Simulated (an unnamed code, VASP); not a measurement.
**SiC in two plane-wave programs**

Wanted: the spread between two codes on one cell, functional and k mesh. The cell is generated by rule, not measured, and may not be a known phase. The cell is taken from a series of runs on this material, whose earlier steps may have relaxed, scaled, displaced or heated it; both programs get it as it stands.

Method: plane waves, with VASP 6.6.1 beside it; PBEsol, in the unnamed code.

The structure was built from a prototype and need not be the compound's stable phase.

## 1. Starting point

It takes space group P4/nmm (No. 129, tetragonal). Conventional cell: a = 3.477 Å, b = 3.477 Å, c = 3.838 Å, α = 90.00°, β = 90.00°, γ = 90.00°. Si has 4 C at 1.88 Å and 4 Si at 2.46 Å nearest. C has 4 Si at 1.88 Å nearest. Farther neighbours are not listed.

Coordinates:

```xyz
4
Lattice="3.4768 0.0000 0.0000 0.0000 3.4768 0.0000 0.0000 0.0000 3.8376" Properties=species:S:1:pos:R:3 pbc="T T T"
Si    1.7384    1.7384    0.0000
Si    0.0000    0.0000    0.0000
C     0.0000    1.7384    3.1266
C     1.7384    0.0000    0.7110
```

## 2. VASP: zone-centre phonons, PBEsol

Second derivatives magnify differences that forces hide, and they need a tight electronic threshold.

Lines of VASP's logs that name or quote its potential files are left out.

The input, INCAR:

```
SYSTEM = SiC
PREC = Accurate
ENCUT = 600
EDIFF = 1E-08
NELM = 120
ISMEAR = 1
SIGMA = 0.2
LREAL = .FALSE.
ALGO = Normal
GGA = PS
NBANDS = 14
LORBIT = 11
LWAVE = .FALSE.
LCHARG = .FALSE.
ISIF = 2
IBRION = 8
LASPH = .TRUE.
GGA_COMPAT = .FALSE.
KPAR = 2
```

The input, POSCAR:

```
SiC
1.0
    3.4767758454      0.0000000000      0.0000000000
    0.0000000000      3.4767758454      0.0000000000
    0.0000000000      0.0000000000      3.8376016094
Si C
2 2
Direct
    0.5000000000      0.5000000000      0.0000000000
    0.0000000000      0.0000000000      0.0000000000
    0.0000000000      0.5000000000      0.8147212869
    0.5000000000      0.0000000000      0.1852787131
```

The input, KPOINTS:

```
Automatic mesh
0
Gamma
12 12 12
0 0 0
```

The projector-augmented-wave data sets are Si and C (PBE family, release 64).

Run with:

```sh
> mpirun -np 2 vasp_std
```

Numbers of over 12 decimals in the logs are rounded to 6 here.

The log of the run:

```text
[banner, memory and clock lines left out]
running    2 mpi-ranks, on    1 nodes
 distrk:  each k-point on    1 cores,    2 groups
 distr:  one band on    1 cores,    1 groups

 POSCAR found type information on POSCAR SiC
 POSCAR found :  2 types and       4 ions
|                                                                             |
|               ----> ADVICE to this user running VASP <----                  |
|                                                                             |
|     You enforced a specific xc type in the INCAR file but a different       |
|     [... a line on the potential file left out ...]
|     I HOPE YOU KNOW WHAT YOU ARE DOING!                                     |
|                                                                             |

 LDA part: xc-table for (Slater+PW92), standard interpolation
 POSCAR, INCAR and KPOINTS ok, starting setup
 FFT: planning ... GRIDC
 FFT: planning ... GRID_SOFT
 FFT: planning ... GRID
 WAVECAR not read
 entering main loop
       N       E                     dE             d eps       ncg     rms          rms(c)
DAV:   1     0.397079139596E+02    0.39708E+02   -0.77291E+03  5488   0.110E+03
DAV:   2    -0.278858616068E+02   -0.67594E+02   -0.61130E+02  7362   0.187E+02
DAV:   3    -0.315943497525E+02   -0.37085E+01   -0.36766E+01  7438   0.419E+01
DAV:   4    -0.316445364968E+02   -0.50187E-01   -0.50176E-01  6424   0.572E+00
DAV:   5    -0.316453604955E+02   -0.82400E-03   -0.82395E-03  7510   0.697E-01    0.130E+01
DAV:   6    -0.279726609436E+02    0.36727E+01   -0.76103E+00  6778   0.175E+01    0.585E+00
DAV:   7    -0.278294842624E+02    0.14318E+00   -0.84958E-01  7000   0.620E+00    0.233E+00
DAV:   8    -0.277968786467E+02    0.32606E-01   -0.63264E-02  6852   0.191E+00    0.600E-01
DAV:   9    -0.277948863381E+02    0.19923E-02   -0.12957E-02  6940   0.802E-01    0.209E-01
DAV:  10    -0.277947477902E+02    0.13855E-03   -0.97638E-04  7016   0.233E-01    0.967E-02
DAV:  11    -0.277947747317E+02   -0.26942E-04   -0.13486E-04  7006   0.901E-02    0.470E-02
DAV:  12    -0.277947739922E+02    0.73956E-06   -0.97920E-06  6478   0.236E-02    0.606E-03
DAV:  13    -0.277947739162E+02    0.75920E-07   -0.20122E-06  6976   0.105E-02    0.285E-03
DAV:  14    -0.277947738690E+02    0.47232E-07   -0.12530E-07  6850   0.261E-03    0.781E-04
DAV:  15    -0.277947738620E+02    0.69576E-08   -0.16894E-08  4630   0.985E-04
   1 F= -.27794774E+02 E0= -.27794919E+02  d E =0.434026E-03
 Linear response reoptimize wavefunctions to high precision
DAV:   1    -0.277947738601E+02    0.19561E-08   -0.12560E-09  4382   0.291E-04
DAV:   2    -0.277947738601E+02   -0.28876E-10   -0.19581E-10  3200   0.116E-04
 Linear response DOF=           4
 Linear response progress:
  Degree of freedom:   1/  4
       N       E                     dE             d eps       ncg     rms          rms(c)
RMM:   1    -0.258264305675E-01   -0.25826E-01    0.73493E-02 35374   0.138E+00
RMM:   2    -0.227379838648E-01    0.30884E-02   -0.15695E-03 23042   0.338E-01    0.167E-01
RMM:   3    -0.225767649735E-01    0.16122E-03   -0.40442E-04 22884   0.131E-01    0.865E-02
RMM:   4    -0.227069400441E-01   -0.13018E-03   -0.18663E-04 23197   0.834E-02    0.213E-02
RMM:   5    -0.226816802628E-01    0.25260E-04   -0.15423E-05 23839   0.173E-02    0.217E-03
RMM:   6    -0.226868512321E-01   -0.51710E-05   -0.36446E-06 24110   0.410E-03    0.122E-03
RMM:   7    -0.226812417454E-01    0.56095E-05   -0.13722E-06 24545   0.147E-03    0.406E-04
RMM:   8    -0.226814580152E-01   -0.21627E-06    0.98689E-08 24976   0.352E-04    0.584E-05
RMM:   9    -0.226813922088E-01    0.65806E-07   -0.44234E-08 25693   0.569E-05    0.129E-05
RMM:  10    -0.226813734629E-01    0.18746E-07   -0.58990E-08 25561   0.188E-05    0.639E-06
RMM:  11    -0.226813718408E-01    0.16221E-08   -0.84553E-09 23994   0.441E-06    0.141E-06
 first order change of Fermi-energy  -0.13363E-04
 force on displaced ion       1 direction 1 : -23.223   0.000  -0.000
 Linear response progress:
  Degree of freedom:   2/  4
       N       E                     dE             d eps       ncg     rms          rms(c)
RMM:   1    -0.226195289723E-01   -0.22620E-01    0.23585E-02 25001   0.118E+00
RMM:   2    -0.200073455204E-01    0.26122E-02   -0.19906E-03 14873   0.318E-01    0.120E-01
RMM:   3    -0.196576798919E-01    0.34967E-03   -0.50125E-04 15213   0.117E-01    0.587E-02
RMM:   4    -0.195672751945E-01    0.90405E-04   -0.15375E-05 15854   0.288E-02    0.324E-02
RMM:   5    -0.194978607157E-01    0.69414E-04   -0.12853E-05 14977   0.232E-02    0.399E-03
RMM:   6    -0.194759007772E-01    0.21960E-04   -0.44211E-07 15884   0.537E-03    0.125E-03
RMM:   7    -0.194720583799E-01    0.38424E-05    0.16486E-07 15977   0.124E-03    0.455E-04
RMM:   8    -0.194705135222E-01    0.15449E-05    0.70773E-08 16327   0.633E-04    0.920E-05
RMM:   9    -0.194707927043E-01   -0.27918E-06   -0.17606E-08 16620   0.146E-04    0.298E-05
RMM:  10    -0.194706986911E-01    0.94013E-07    0.10519E-08 16355   0.496E-05    0.989E-06
RMM:  11    -0.194707055176E-01   -0.68265E-08   -0.49190E-09 17243   0.989E-06    0.330E-06
 first order change of Fermi-energy   0.71314E-04
 force on displaced ion       1 direction 3 :   0.000   0.000  -5.569
 Linear response progress:
  Degree of freedom:   3/  4
       N       E                     dE             d eps       ncg     rms          rms(c)
RMM:   1    -0.132053811225E+00   -0.13205E+00    0.10050E-01 33572   0.220E+00
RMM:   2    -0.129229387431E+00    0.28244E-02   -0.41428E-03 22605   0.485E-01    0.242E-01
RMM:   3    -0.128546223257E+00    0.68316E-03   -0.26094E-03 22808   0.265E-01    0.109E-01
RMM:   4    -0.129363459969E+00   -0.81724E-03   -0.11495E-03 23292   0.173E-01    0.242E-02
RMM:   5    -0.129359355343E+00    0.41046E-05   -0.23830E-05 23487   0.355E-02    0.521E-03
RMM:   6    -0.129416819811E+00   -0.57464E-04   -0.63947E-06 24719   0.110E-02    0.220E-03
RMM:   7    -0.129388688848E+00    0.28131E-04    0.35832E-07 23721   0.398E-03    0.321E-04
RMM:   8    -0.129387532117E+00    0.11567E-05   -0.19167E-07 25524   0.527E-04    0.602E-05
RMM:   9    -0.129388053109E+00   -0.52099E-06   -0.45112E-08 25459   0.117E-04    0.174E-05
RMM:  10    -0.129388048243E+00    0.48663E-08   -0.39103E-09 25775   0.231E-05    0.398E-06
 first order change of Fermi-energy   0.34339E-04
 force on displaced ion       3 direction 1 : -20.138   0.000  -0.001
 Linear response progress:
  Degree of freedom:   4/  4
       N       E                     dE             d eps       ncg     rms          rms(c)
RMM:   1    -0.131042298874E+00   -0.13104E+00    0.91095E-03 11582   0.198E+00
RMM:   2    -0.126594057350E+00    0.44482E-02   -0.33902E-03  8598   0.384E-01    0.180E-01
RMM:   3    -0.126582267094E+00    0.11790E-04   -0.13434E-03  8300   0.202E-01    0.831E-02
RMM:   4    -0.127308589742E+00   -0.72632E-03   -0.64131E-04  8546   0.136E-01    0.193E-02
RMM:   5    -0.127319393529E+00   -0.10804E-04   -0.10203E-05  8991   0.215E-02    0.103E-02
RMM:   6    -0.127299008027E+00    0.20386E-04   -0.18050E-08  9005   0.594E-03    0.109E-03
RMM:   7    -0.127306588982E+00   -0.75810E-05   -0.96964E-08  9361   0.156E-03    0.475E-04
RMM:   8    -0.127305796695E+00    0.79229E-06   -0.23808E-08  9307   0.475E-04    0.203E-04
RMM:   9    -0.127305857671E+00   -0.60975E-07    0.24458E-08  9347   0.183E-04    0.498E-05
RMM:  10    -0.127305799414E+00    0.58257E-07   -0.19810E-08  9474   0.633E-05    0.122E-05
RMM:  11    -0.127305912290E+00   -0.11288E-06    0.79592E-09  9498   0.169E-05    0.447E-06
RMM:  12    -0.127305923000E+00   -0.10711E-07    0.36168E-09  8862   0.656E-06    0.886E-07
RMM:  13    -0.127305917008E+00    0.59921E-08   -0.66693E-10  7316   0.268E-06    0.206E-07
 first order change of Fermi-energy  -0.39324E+00
 force on displaced ion       3 direction 3 :   0.000   0.000 -12.049
 Linear response finished
```

Parts of OUTCAR (step 2):

```text
ion  position               nearest neighbor table
   1  0.500  0.500  0.000-   3 1.88   4 1.88   4 1.88   3 1.88   2 2.46   2 2.46   2 2.46   2 2.46

  LATTYP: Found a simple tetragonal cell.
 ALAT       =     3.4767758454
 C/A-ratio  =     1.1037817162

 Subroutine GETGRP returns: Found 16 space group operations
 (whereof  8 operations were pure point group operations)

The static configuration has the point symmetry D_2d.
 The point group associated with its full space group is D_4h.

 Found    196 irreducible k-points:

   k-points           NKPTS =    196   k-points in BZ     NKDIM =    196   number of bands    NBANDS=     14

   dimension x,y,z NGX =    28 NGY =   28 NGZ =   32
   dimension x,y,z NGXF=    56 NGYF=   56 NGZF=   64

   ENCUT  =  600.0 eV  44.10 Ry    6.64 a.u.   6.94  6.94  7.66*2*pi/ulx,y,z

   NELECT =      16.0000    total number of electrons

 k-points in reciprocal lattice and weights: Automatic mesh
   0.00000000  0.00000000  0.00000000       0.001
   0.08333333  0.00000000  0.00000000       0.002
   0.16666667  0.00000000  0.00000000       0.002
   0.25000000  0.00000000  0.00000000       0.002
   0.33333333  0.00000000  0.00000000       0.002
   0.41666667  0.00000000  0.00000000       0.002
   0.50000000  0.00000000  0.00000000       0.001
   0.08333333  0.08333333  0.00000000       0.002
   0.16666667  0.08333333  0.00000000       0.005
[...]
0.50000000  0.41666667  0.50000000       0.002
   0.50000000  0.50000000  0.50000000       0.001

 average (electrostatic) potential at core
       1 -82.7271       2 -82.7271       3 -46.7992       4 -46.7992

  Total       -0.0452867     -0.0452867     -0.0084805      0.0000000      0.0000000      0.0000000
  in kB       -1.5641109     -1.5641109     -0.2928984      0.0000000      0.0000000      0.0000000
  external PRESSURE =      -1.1403734 kB  Pullay stress =       0.0000000 kB

  energy-cutoff  :      600.00
  volume of cell :       46.39
      direct lattice vectors                 reciprocal lattice vectors
     3.476775845  0.000000000  0.000000000     0.287622799  0.000000000  0.000000000
     0.000000000  3.476775845  0.000000000     0.000000000  0.287622799  0.000000000
     0.000000000  0.000000000  3.837601609     0.000000000  0.000000000  0.260579420

 POSITION                                       TOTAL-FORCE (eV/Angst)
 -----------------------------------------------------------------------------------
      1.73839      1.73839      0.00000         0.000000     -0.000000      0.000000
      0.00000      0.00000      0.00000        -0.000000      0.000000      0.000000
      0.00000      1.73839      3.12658        -0.000000     -0.000000     -0.015257
      1.73839      0.00000      0.71103        -0.000000      0.000000      0.015257
 -----------------------------------------------------------------------------------
    total drift:                               -0.000000     -0.000000     -0.000000

 Eigenvectors and eigenvalues of the dynamical matrix
 ----------------------------------------------------

   1 f  =   24.842576 THz   156.090508 2PiTHz  828.659136 cm-1   102.740592 meV
             X         Y         Z           dx          dy          dz
      1.738388  1.738388  0.000000     0.330413    0.015446    0.000000
      0.000000  0.000000  0.000000    -0.330413   -0.015446   -0.000000
      0.000000  1.738388  3.126576    -0.624289    0.029183    0.000000
      1.738388  0.000000  0.711026     0.624289   -0.029183    0.000000

   2 f  =   24.842576 THz   156.090508 2PiTHz  828.659136 cm-1   102.740592 meV
             X         Y         Z           dx          dy          dz
      1.738388  1.738388  0.000000     0.015446   -0.330413   -0.000000
      0.000000  0.000000  0.000000    -0.015446    0.330413   -0.000000
      0.000000  1.738388  3.126576    -0.029183   -0.624289    0.000000
      1.738388  0.000000  0.711026     0.029183    0.624289    0.000000

   3 f  =   20.614701 THz   129.525984 2PiTHz  687.632397 cm-1    85.255513 meV
             X         Y         Z           dx          dy          dz
      1.738388  1.738388  0.000000    -0.306334   -0.236478   -0.000000
      0.000000  0.000000  0.000000    -0.306334   -0.236478   -0.000000
      0.000000  1.738388  3.126576     0.468463    0.361635    0.000000
      1.738388  0.000000  0.711026     0.468463    0.361635    0.000000

   4 f  =   20.614701 THz   129.525984 2PiTHz  687.632397 cm-1    85.255513 meV
             X         Y         Z           dx          dy          dz
      1.738388  1.738388  0.000000     0.236478   -0.306334   -0.000000
      0.000000  0.000000  0.000000     0.236478   -0.306334    0.000000
      0.000000  1.738388  3.126576    -0.361635    0.468463   -0.000000
      1.738388  0.000000  0.711026    -0.361635    0.468463    0.000000

   5 f  =   18.008608 THz   113.151418 2PiTHz  600.702489 cm-1    74.477583 meV
             X         Y         Z           dx          dy          dz
      1.738388  1.738388  0.000000     0.000000    0.000000   -0.387068
      0.000000  0.000000  0.000000     0.000000    0.000000   -0.387068
      0.000000  1.738388  3.126576    -0.000000   -0.000000    0.591759
      1.738388  0.000000  0.711026    -0.000000   -0.000000    0.591759

   6 f  =   16.223609 THz   101.935945 2PiTHz  541.161361 cm-1    67.095427 meV
             X         Y         Z           dx          dy          dz
      1.738388  1.738388  0.000000    -0.000000    0.000000   -0.000000
      0.000000  0.000000  0.000000     0.000000   -0.000000   -0.000000
      0.000000  1.738388  3.126576    -0.000000   -0.000000    0.707107
      1.738388  0.000000  0.711026    -0.000000   -0.000000   -0.707107

   7 f  =   13.475437 THz    84.668665 2PiTHz  449.492182 cm-1    55.729903 meV
             X         Y         Z           dx          dy          dz
      1.738388  1.738388  0.000000     0.616738    0.101110   -0.000000
      0.000000  0.000000  0.000000    -0.616738   -0.101110    0.000000
      0.000000  1.738388  3.126576     0.326416   -0.053513   -0.000000
      1.738388  0.000000  0.711026    -0.326416    0.053513   -0.000000

   8 f  =   13.475437 THz    84.668665 2PiTHz  449.492182 cm-1    55.729903 meV
             X         Y         Z           dx          dy          dz
      1.738388  1.738388  0.000000    -0.101110    0.616738    0.000000
      0.000000  0.000000  0.000000     0.101110   -0.616738   -0.000000
      0.000000  1.738388  3.126576    -0.053513   -0.326416   -0.000000
      1.738388  0.000000  0.711026     0.053513    0.326416   -0.000000

   9 f/i=    0.000715 THz     0.004492 2PiTHz    0.023850 cm-1     0.002957 meV
             X         Y         Z           dx          dy          dz
      1.738388  1.738388  0.000000     0.199607   -0.557131    0.000000
      0.000000  0.000000  0.000000     0.199607   -0.557131    0.000000
      0.000000  1.738388  3.126576     0.130525   -0.364315    0.000000
      1.738388  0.000000  0.711026     0.130525   -0.364315    0.000000

  10 f/i=    0.000715 THz     0.004492 2PiTHz    0.023850 cm-1     0.002957 meV
             X         Y         Z           dx          dy          dz
      1.738388  1.738388  0.000000    -0.557131   -0.199607   -0.000000
      0.000000  0.000000  0.000000    -0.557131   -0.199607   -0.000000
      0.000000  1.738388  3.126576    -0.364315   -0.130525   -0.000000
      1.738388  0.000000  0.711026    -0.364315   -0.130525   -0.000000

  11 f/i=    0.001705 THz     0.010716 2PiTHz    0.056889 cm-1     0.007053 meV
             X         Y         Z           dx          dy          dz
      1.738388  1.738388  0.000000    -0.000000    0.000000    0.591759
      0.000000  0.000000  0.000000    -0.000000    0.000000    0.591759
      0.000000  1.738388  3.126576    -0.000000    0.000000    0.387068
      1.738388  0.000000  0.711026    -0.000000    0.000000    0.387068

  12 f/i=    0.509679 THz     3.202408 2PiTHz   17.001064 cm-1     2.107862 meV
             X         Y         Z           dx          dy          dz
      1.738388  1.738388  0.000000    -0.000000    0.000000   -0.707107
      0.000000  0.000000  0.000000    -0.000000    0.000000    0.707107
      0.000000  1.738388  3.126576    -0.000000    0.000000   -0.000000
      1.738388  0.000000  0.711026    -0.000000    0.000000    0.000000

 ELASTIC MODULI CONTR FROM IONIC RELAXATION (kBar)
 Direction    XX          YY          ZZ          XY          YZ          ZX
 --------------------------------------------------------------------------------
 XX        -965.8233   -965.8233   -595.2528      0.0000      0.0000      0.0000
 YY        -965.8233   -965.8233   -595.2528      0.0000     -0.0000      0.0000
 ZZ        -595.2528   -595.2528   -366.8641      0.0000      0.0000      0.0000
 XY           0.0000      0.0000      0.0000      0.0000      0.0000      0.0000
 YZ           0.0000     -0.0000      0.0000      0.0000   -743.1142     -0.0000
 ZX           0.0000      0.0000      0.0000      0.0000     -0.0000   -787.4225
 --------------------------------------------------------------------------------
```

(Continued in part 2 of 2.)

[Lines on the potential files, build, host, timing and source positions are cut from VASP's logs without a mark.]

[Logs are printed without paths, hosts, clocks, repeated set-up lines and the standing remarks that a program may print on its own settings, such as how far it seeks lower states.]

[Hosts, paths, dates, database ids (printed as entryN), source tags and the programs' standing remarks are cut or masked in the printed files.]

[VASP runs that did not converge can be left out without a line of their own.]
